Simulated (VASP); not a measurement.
# LaCr2Si2C: structure and properties in VASP, part 11 of 14

Aim: relax LaCr2Si2C, then compute properties on the relaxed cell. The start is a computed cell from the Materials Project.

VASP 6.6.1, plane waves and PAW; the level of theory is named at each step.

Still holding for the runs below: The magnetic order is the lowest of the few collinear ones that converged above; longer or canted patterns were not tried. A U on the itinerant d states of such a compound is hard to justify; it moves the bands at the Fermi level and favours large moments.

So far, largest spin moment in the PAW sphere (μB): step 2 (magnetic order: ferromagnetic) 2.59; step 3 (magnetic order: antiferromagnetic within the cell) 2.77; step 4 (magnetic order: antiferromagnetic, q = (0, 0, 1/2)) 2.41; step 5 (magnetic order: antiferromagnetic, q = (1/2, 1/2, 1/2)) 2.68; step 8 (relaxing cell and atoms (rev-vdW-DF2 + U)) 2.75.

### Step 12. Density of states (rev-vdW-DF2 + U)

Level of this step: rev-vdW-DF2, DFT+U (Cr d 4 eV), spin-polarised from a ferromagnetic start; plane waves and PAW (La, Cr_pv, Si, C) (VASP).

A density of states needs more k-points than a total energy; ISMEAR = -5 takes tetrahedra, and LORBIT projects the states on the PAW spheres. The mesh is finer than in the run before.

The input, INCAR:

```
SYSTEM = LaCr2Si2C
PREC = Accurate
ENCUT = 520
EDIFF = 1E-06
NELM = 150
ISMEAR = -5
SIGMA = 0.05
LREAL = .FALSE.
ALGO = Normal
GGA = MK
AGGAC = 0
LUSE_VDW = .TRUE.
PARAM1 = 0.1234
PARAM2 = 0.711357
ZAB_VDW = -1.8867
LASPH = .TRUE.
NBANDS = 45
ISPIN = 2
MAGMOM = -0.036 2.756 2.756 -0.151 -0.151 -0.354
LDAU = .TRUE.
LDAUTYPE = 2
LDAUL = -1 2 -1 -1
LDAUU = 0 4 0 0
LDAUJ = 0 0 0 0
LDAUPRINT = 1
LMAXMIX = 6
AMIX = 0.2
BMIX = 1E-04
AMIX_MAG = 0.8
BMIX_MAG = 1E-04
LORBIT = 11
LWAVE = .FALSE.
LCHARG = .FALSE.
KPAR = 8
NEDOS = 2001
```

The input, POSCAR:

```
LaCr2Si2C
1.0
    4.1032109156      0.0000000000      0.0000000000
    0.0000000000      4.1032109156      0.0000000000
    0.0000000000      0.0000000000      5.6084461137
La Cr Si C
1 2 2 1
Direct
    0.0000000000      0.0000000000      0.0000000000
    0.0000000000      0.5000000000      0.5000000000
    0.5000000000      0.0000000000      0.5000000000
    0.5000000000      0.5000000000      0.7872373499
    0.5000000000      0.5000000000      0.2127626501
    0.0000000000      0.0000000000      0.5000000000
```

The input, KPOINTS:

```
Automatic mesh
0
Gamma
8 8 6
0 0 0
```

PAW data sets: La, Cr_pv, Si and C (PBE family, release 64).

The run is started by

```console
$ mpirun -np 8 vasp_std
```

Output:

```text
[... set-up lines as in an earlier step ...]
 entering main loop
       N       E                     dE             d eps       ncg     rms          rms(c)
DAV:   1     0.451040485470E+03    0.45104E+03   -0.21035E+04 13819   0.141E+03
DAV:   2     0.196090010179E+02   -0.43143E+03   -0.38006E+03 10958   0.334E+02
DAV:   3    -0.330564483530E+02   -0.52665E+02   -0.48137E+02 11984   0.113E+02
DAV:   4    -0.370288498673E+02   -0.39724E+01   -0.38547E+01 17299   0.291E+01
DAV:   5    -0.372578392902E+02   -0.22899E+00   -0.22822E+00 16254   0.579E+00    0.318E+01
DAV:   6    -0.338030145361E+02    0.34548E+01   -0.45005E+01 17015   0.475E+01    0.240E+01
DAV:   7    -0.281992968603E+02    0.56037E+01   -0.28986E+01 15751   0.305E+01    0.991E+00
DAV:   8    -0.285985375391E+02   -0.39924E+00   -0.21729E+00 16071   0.698E+00    0.650E+00
DAV:   9    -0.289863675898E+02   -0.38783E+00   -0.53427E-01 17096   0.401E+00    0.410E+00
DAV:  10    -0.290206766146E+02   -0.34309E-01   -0.34007E-01 16522   0.263E+00    0.276E+00
DAV:  11    -0.290516837540E+02   -0.31007E-01   -0.10054E-01 14691   0.185E+00    0.139E+00
DAV:  12    -0.290575368753E+02   -0.58531E-02   -0.35287E-02 17382   0.868E-01    0.581E-01
DAV:  13    -0.290599691730E+02   -0.24323E-02   -0.34242E-03 15834   0.337E-01    0.414E-01
DAV:  14    -0.290621111684E+02   -0.21420E-02   -0.23934E-03 17313   0.218E-01    0.220E-01
DAV:  15    -0.290631632623E+02   -0.10521E-02   -0.14780E-03 17471   0.142E-01    0.143E-01
DAV:  16    -0.290639059122E+02   -0.74265E-03   -0.19190E-03 17078   0.110E-01    0.138E-01
DAV:  17    -0.290638759344E+02    0.29978E-04   -0.74914E-05 14384   0.463E-02    0.147E-01
DAV:  18    -0.290641939388E+02   -0.31800E-03   -0.93625E-05 17138   0.687E-02    0.117E-01
DAV:  19    -0.290645524576E+02   -0.35852E-03   -0.83408E-04 16879   0.133E-01    0.608E-02
DAV:  20    -0.290646392214E+02   -0.86764E-04   -0.31890E-04 15385   0.749E-02    0.325E-02
DAV:  21    -0.290646124964E+02    0.26725E-04   -0.33440E-05 15732   0.274E-02    0.211E-02
DAV:  22    -0.290646174028E+02   -0.49064E-05   -0.17270E-05 15319   0.243E-02    0.156E-02
DAV:  23    -0.290646037643E+02    0.13638E-04   -0.75561E-06 13086   0.139E-02    0.568E-03
DAV:  24    -0.290645942555E+02    0.95088E-05   -0.39952E-06 11611   0.782E-03    0.338E-03
DAV:  25    -0.290645955622E+02   -0.13068E-05   -0.54170E-07  7191   0.470E-03    0.254E-03
DAV:  26    -0.290645977979E+02   -0.22356E-05   -0.24590E-07  6731   0.263E-03    0.145E-03
DAV:  27    -0.290645966704E+02    0.11275E-05   -0.95930E-08  6634   0.212E-03    0.593E-04
DAV:  28    -0.290645962695E+02    0.40092E-06   -0.24519E-08  6528   0.117E-03
   1 F= -.29064596E+02 E0= -.29064596E+02  d E =0.000000E+00  mag=     4.7729
 -----------------------------------------------------------------------------
|                                                                             |
|           W    W    AA    RRRRR   N    N  II  N    N   GGGG   !!!           |
|           W    W   A  A   R    R  NN   N  II  NN   N  G    G  !!!           |
|           W    W  A    A  R    R  N N  N  II  N N  N  G       !!!           |
|           W WW W  AAAAAA  RRRRR   N  N N  II  N  N N  G  GGG   !            |
|           WW  WW  A    A  R   R   N   NN  II  N   NN  G    G                |
|           W    W  A    A  R    R  N    N  II  N    N   GGGG   !!!           |
|                                                                             |
|     Tetrahedron method does not include variations of the Fermi             |
|     occupations, so forces and stress will be inaccurate. We suggest        |
|     using a different smearing scheme ISMEAR = 1 or 2 for metals in         |
|     relaxations.                                                            |
|                                                                             |
 -----------------------------------------------------------------------------
```

Run time: 5.3 min. Hardware: 8 MPI ranks of AMD EPYC 7R43, shared host; peak memory 6.3 GiB; 42 min of CPU time.

Parts of OUTCAR (step 12):

```text
   k-points           NKPTS =     60   k-points in BZ     NKDIM =     60   number of bands    NBANDS=     45

   NELECT =      47.0000    total number of electrons

atom =   2  type =  2  l = 2

 onsite density matrix

spin component  1

  0.4485  0.0000 -0.0000  0.0000  0.0000
  0.0000  0.8073  0.0000 -0.0000  0.0000
 -0.0000  0.0000  0.7513 -0.0000 -0.1000
  0.0000 -0.0000 -0.0000  0.7801 -0.0000
  0.0000  0.0000 -0.1000 -0.0000  0.7036

spin component  2

  0.1345  0.0000  0.0000 -0.0000  0.0000
  0.0000  0.0765 -0.0000  0.0000 -0.0000
  0.0000 -0.0000  0.1148 -0.0000  0.1130
 -0.0000  0.0000 -0.0000  0.1505 -0.0000
  0.0000 -0.0000  0.1130 -0.0000  0.2332

 occupancies and eigenvectors

  o =  0.0464  v =  0.0000  0.0000  0.0000  0.0000  0.0000  0.0000 -0.0000 -0.8556 -0.0000  0.5176      0.0000  0.0000  0.0000  0.0000  0.0000  0.0000  0.0000  0.0000  0.0000  0.0000
  o =  0.0765  v =  0.0000  0.0000  0.0000  0.0000  0.0000  0.0000 -1.0000  0.0000 -0.0000 -0.0000      0.0000  0.0000  0.0000  0.0000  0.0000  0.0000  0.0000  0.0000  0.0000  0.0000
  o =  0.1345  v =  0.0000  0.0000  0.0000  0.0000  0.0000  1.0000  0.0000  0.0000  0.0000  0.0000      0.0000  0.0000  0.0000  0.0000  0.0000  0.0000  0.0000  0.0000  0.0000  0.0000
  o =  0.1505  v =  0.0000  0.0000  0.0000  0.0000  0.0000  0.0000 -0.0000 -0.0000  1.0000  0.0000      0.0000  0.0000  0.0000  0.0000  0.0000  0.0000  0.0000  0.0000  0.0000  0.0000
  o =  0.3016  v =  0.0000  0.0000  0.0000  0.0000  0.0000  0.0000 -0.0000  0.5176 -0.0000  0.8556      0.0000  0.0000  0.0000  0.0000  0.0000  0.0000  0.0000  0.0000  0.0000  0.0000
  o =  0.4485  v =  1.0000  0.0000  0.0000  0.0000  0.0000  0.0000  0.0000  0.0000  0.0000  0.0000      0.0000  0.0000  0.0000  0.0000  0.0000  0.0000  0.0000  0.0000  0.0000  0.0000
  o =  0.6246  v =  0.0000  0.0000  0.6198 -0.0000  0.7848  0.0000  0.0000  0.0000  0.0000  0.0000      0.0000  0.0000  0.0000  0.0000  0.0000  0.0000  0.0000  0.0000  0.0000  0.0000
  o =  0.7801  v =  0.0000  0.0000  0.0000  1.0000 -0.0000  0.0000  0.0000  0.0000  0.0000  0.0000      0.0000  0.0000  0.0000  0.0000  0.0000  0.0000  0.0000  0.0000  0.0000  0.0000
  o =  0.8073  v =  0.0000 -1.0000 -0.0000  0.0000  0.0000  0.0000  0.0000  0.0000  0.0000  0.0000      0.0000  0.0000  0.0000  0.0000  0.0000  0.0000  0.0000  0.0000  0.0000  0.0000
  o =  0.8303  v =  0.0000  0.0000 -0.7848  0.0000  0.6198  0.0000  0.0000  0.0000  0.0000  0.0000      0.0000  0.0000  0.0000  0.0000  0.0000  0.0000  0.0000  0.0000  0.0000  0.0000

atom =   3  type =  2  l = 2

 onsite density matrix

spin component  1

  0.4485  0.0000 -0.0000 -0.0000 -0.0000
  0.0000  0.7801 -0.0000 -0.0000 -0.0000
 -0.0000 -0.0000  0.7513 -0.0000  0.1000
 -0.0000 -0.0000 -0.0000  0.8073 -0.0000
 -0.0000 -0.0000  0.1000 -0.0000  0.7036

spin component  2

  0.1345 -0.0000  0.0000 -0.0000  0.0000
 -0.0000  0.1505  0.0000  0.0000  0.0000
  0.0000  0.0000  0.1148  0.0000 -0.1130
 -0.0000  0.0000  0.0000  0.0765  0.0000
  0.0000  0.0000 -0.1130  0.0000  0.2332

 occupancies and eigenvectors

  o =  0.0464  v =  0.0000  0.0000  0.0000  0.0000  0.0000  0.0000 -0.0000 -0.8556  0.0000 -0.5176      0.0000  0.0000  0.0000  0.0000  0.0000  0.0000  0.0000  0.0000  0.0000  0.0000
  o =  0.0765  v =  0.0000  0.0000  0.0000  0.0000  0.0000  0.0000  0.0000 -0.0000 -1.0000 -0.0000      0.0000  0.0000  0.0000  0.0000  0.0000  0.0000  0.0000  0.0000  0.0000  0.0000
  o =  0.1345  v =  0.0000  0.0000  0.0000  0.0000  0.0000  1.0000  0.0000  0.0000  0.0000  0.0000      0.0000  0.0000  0.0000  0.0000  0.0000  0.0000  0.0000  0.0000  0.0000  0.0000
  o =  0.1505  v =  0.0000  0.0000  0.0000  0.0000  0.0000  0.0000 -1.0000  0.0000 -0.0000  0.0000      0.0000  0.0000  0.0000  0.0000  0.0000  0.0000  0.0000  0.0000  0.0000  0.0000
  o =  0.3016  v =  0.0000  0.0000  0.0000  0.0000  0.0000  0.0000  0.0000  0.5176 -0.0000 -0.8556      0.0000  0.0000  0.0000  0.0000  0.0000  0.0000  0.0000  0.0000  0.0000  0.0000
  o =  0.4485  v =  1.0000  0.0000  0.0000  0.0000  0.0000  0.0000  0.0000  0.0000  0.0000  0.0000      0.0000  0.0000  0.0000  0.0000  0.0000  0.0000  0.0000  0.0000  0.0000  0.0000
  o =  0.6246  v =  0.0000 -0.0000 -0.6198  0.0000  0.7848  0.0000  0.0000  0.0000  0.0000  0.0000      0.0000  0.0000  0.0000  0.0000  0.0000  0.0000  0.0000  0.0000  0.0000  0.0000
  o =  0.7801  v =  0.0000  1.0000  0.0000  0.0000  0.0000  0.0000  0.0000  0.0000  0.0000  0.0000      0.0000  0.0000  0.0000  0.0000  0.0000  0.0000  0.0000  0.0000  0.0000  0.0000
  o =  0.8073  v =  0.0000 -0.0000  0.0000  1.0000  0.0000  0.0000  0.0000  0.0000  0.0000  0.0000      0.0000  0.0000  0.0000  0.0000  0.0000  0.0000  0.0000  0.0000  0.0000  0.0000
  o =  0.8303  v =  0.0000 -0.0000  0.7848 -0.0000  0.6198  0.0000  0.0000  0.0000  0.0000  0.0000      0.0000  0.0000  0.0000  0.0000  0.0000  0.0000  0.0000  0.0000  0.0000  0.0000

 E-fermi :   9.1756

 spin component 1
 k-point     1 :       0.0000    0.0000    0.0000
  band No.  band energies     occupation
    ...
     21       6.6506      1.00000
     22       6.8987      1.00000
     23       6.8987      1.00000
     24       7.5386      1.00000
     25       8.8055      1.00000
     26       9.4379     -0.50917
     27       9.4379     -0.01886
     28       9.4471      0.00000
     29       9.4850      0.00000
     30      11.2879      0.00000
    ...

 k-point     2 :       0.1250    0.0000    0.0000
  band No.  band energies     occupation
    ...
     22       6.8349      1.00000
     23       6.9004      1.00000
     24       7.2622      1.00000
     25       9.0257      1.00000
     26       9.1245      0.89288
     27       9.3059     -0.00782
     28       9.6478      0.00000
     29       9.7106      0.00000
     30      10.5426      0.00000
     31      11.3014      0.00000
    ...

Total vdW correction in eV:      6.0103703

  Total        0.4622214      0.4622214     -0.2442108      0.0000000      0.0000000     -0.0000000
  in kB        7.8427860      7.8427860     -4.1436710      0.0000000      0.0000000     -0.0000000
  external PRESSURE =       3.8473004 kB  Pullay stress =       0.0000000 kB

 POSITION                                       TOTAL-FORCE (eV/Angst)
 -----------------------------------------------------------------------------------
      0.00000      0.00000      0.00000         0.000000     -0.000000      0.000000
      0.00000      2.05161      2.80422         0.000000     -0.000000      0.000000
      2.05161      0.00000      2.80422         0.000000     -0.000000      0.000000
      2.05161      2.05161      4.41518         0.000000     -0.000000      0.077684
      2.05161      2.05161      1.19327        -0.000000      0.000000     -0.077684
      0.00000      0.00000      2.80422         0.000000     -0.000000      0.000000
 -----------------------------------------------------------------------------------
    total drift:                                0.000000      0.000000     -0.000000

  FREE ENERGIE OF THE ION-ELECTRON SYSTEM (eV)
  ---------------------------------------------------
  free  energy   TOTEN  =       -29.0645962695 eV

  energy  without entropy=      -29.0645962695  energy(sigma->0) =      -29.06459627

Total vdW correction in eV:      6.0103718

 magnetization (x)
# of ion       s       p       d       f       tot
--------------------------------------------------
    1       -0.002  -0.006   0.008  -0.031  -0.031
    2        0.010   0.017   2.773   0.000   2.800
    3        0.010   0.017   2.773   0.000   2.800
    4       -0.032  -0.120   0.000   0.000  -0.152
    5       -0.032  -0.120   0.000   0.000  -0.152
    6       -0.037  -0.320   0.000   0.000  -0.357
--------------------------------------------------
tot         -0.084  -0.532   5.555  -0.031   4.908

[... 6 parts as in an earlier step ...]

[... 15 further parts left out ...]
```

With tetrahedra the forces and stress of a metal are not exact derivatives of the energy.

Numbers from this step:

```
SCF cycles                                        : 28
irreducible k-points                              : 60
free energy (TOTEN)                               : -29.06 eV
Fermi energy                                      : 9.176 eV
pressure                                          : 0.3847 GPa
moment of the cell, from the last line of the log : 4.773 μB
DOS at the Fermi level                            : 2.317 states/eV/cell
```

Spin moment in the PAW sphere by atom:

```
atom  spin moment in the PAW sphere (μB)
 La1                               -0.03
 Cr2                                2.80
 Cr3                                2.80
 Si4                               -0.15
 Si5                               -0.15
  C6                               -0.36
```

The density of states has structure finer than the step of the table below, so its rows give means over 0.5 eV, whole bins alone (the curve runs from -12.0 to 2.07 eV). Peaks (eV: height): total up -3.90: 3.98, -3.37: 5.12, -2.75: 6.82, -2.40: 4.66; total down -2.93: 3.11, -2.05: 3.13, 1.28: 2.76, 1.98: 4.86; Cr d up -3.37: 2.62, -2.75: 4.66, -2.40: 3.24, 0.23: 2.49; Cr d down -2.05: 0.552, 1.28: 1.37, 1.98: 1.83; Si p up -3.90: 0.281, -3.37: 0.309, -2.93: 0.253, -2.75: 0.252.

States under -12.0 eV and over 2.1 eV are left out. Table of density of states by energy, zero at the Fermi level; means over each step; 7 of 19 lines; values in states/eV/cell:

```
energy (eV)  total up  total down  Cr d up  Cr d down  Si p up  Si p down   C p up
      -11.5     0.112       0.233  0.00724     0.0115   1.6e-4     5.4e-4   1.4e-4
      -11.0     0.408       0.677   0.0287     0.0333  0.00125    0.00194   8.9e-4
      -10.5     0.702       0.785   0.0483     0.0319  0.00199    0.00161  0.00200
      -10.0     0.564       0.282   0.0324    0.00646  0.00117     2.7e-4  0.00191
       -9.5     0.318       0.156   0.0202    0.00679  0.00111    0.00152   7.0e-4
       -9.0      1.44        1.46   0.0705     0.0314   0.0137     0.0156  0.00239
       -8.5     0.448       0.385   0.0194    0.00601  0.00801    0.00733  0.00181
       -8.0     0.445       0.275   0.0450     0.0104   0.0159    0.00973  0.00242
       -7.5     0.542       0.581   0.0487     0.0221   0.0223     0.0238  0.00431
       -7.0     0.568       0.445   0.0757     0.0169   0.0218     0.0197  0.00349
       -6.5     0.402       0.518   0.0668     0.0246   0.0117     0.0172  0.00128
       -6.0    0.0881       0.177   0.0178     0.0100  0.00331    0.00464  0.00776
       -5.5     0.703      0.0408    0.188    0.00485   0.0419    0.00204   0.0856
       -5.0      1.59       0.623    0.531     0.0661   0.0924     0.0503    0.161
       -4.5      1.99        1.10    0.816      0.102    0.109      0.107    0.188
       -4.0      2.87        1.50     1.39      0.150    0.198      0.141    0.165
       -3.5      3.62        1.42     1.80      0.168    0.226      0.135    0.215
       -3.0      4.32        2.03     2.71      0.281    0.207      0.170   0.0954
       -2.5      4.39        2.38     3.01      0.345    0.191      0.310   0.0420
       -2.0      2.06        2.69     1.28      0.462    0.123      0.442   0.0131
       -1.5     0.668        1.77    0.336      0.350   0.0505      0.267  0.00152
       -1.0      1.26        1.40    0.492      0.332   0.0868      0.191   0.0160
       -0.5      1.43       0.979    0.525      0.254   0.0980      0.111   0.0642
        0.0      2.24       0.566     1.20      0.159    0.112     0.0535    0.109
        0.5      2.35        1.10     1.14      0.393    0.117     0.0695    0.165
        1.0      1.86        1.65    0.582      0.736    0.124     0.0394    0.162
        1.5      1.66        1.98    0.395      0.858    0.110     0.0467    0.101
```

Force by atom:

```
atom  x (eV/Å)  y (eV/Å)  z (eV/Å)    size
 La1    0.0000    0.0000    0.0000  0.0000
 Cr2    0.0000    0.0000    0.0000  0.0000
 Cr3    0.0000    0.0000    0.0000  0.0000
 Si4    0.0000    0.0000    0.0777  0.0777
 Si5    0.0000    0.0000   -0.0777  0.0777
  C6    0.0000    0.0000    0.0000  0.0000
```

The finer mesh and the other smearing move the Fermi level by +0.01 eV from the 6×6×4 run, a small shift, which tests the Fermi level alone. Of the states within 0.3 eV of the Fermi level, the largest shares in the PAW spheres are Cr d 48 %, Si p 6 % and La d 6 %. The rest lies in smaller channels or between the spheres.

(Continued in part 12 of 14.)

[Lines on the potential files, build, host, timing and source positions are cut from VASP's logs without a mark.]

[Logs are printed without paths, hosts, clocks, repeated set-up lines and the standing remarks that a program may print on its own settings, such as how far it seeks lower states.]

[Hosts, paths, dates, database ids (printed as entryN), source tags and the programs' standing remarks are cut or masked in the printed files.]

[A measured line is paired with the nearest computed mode of its activity, which favours agreement.]

[In band tables of VASP the shares of atoms and orbitals are scaled to a sum of 1 inside the atoms' spheres.]
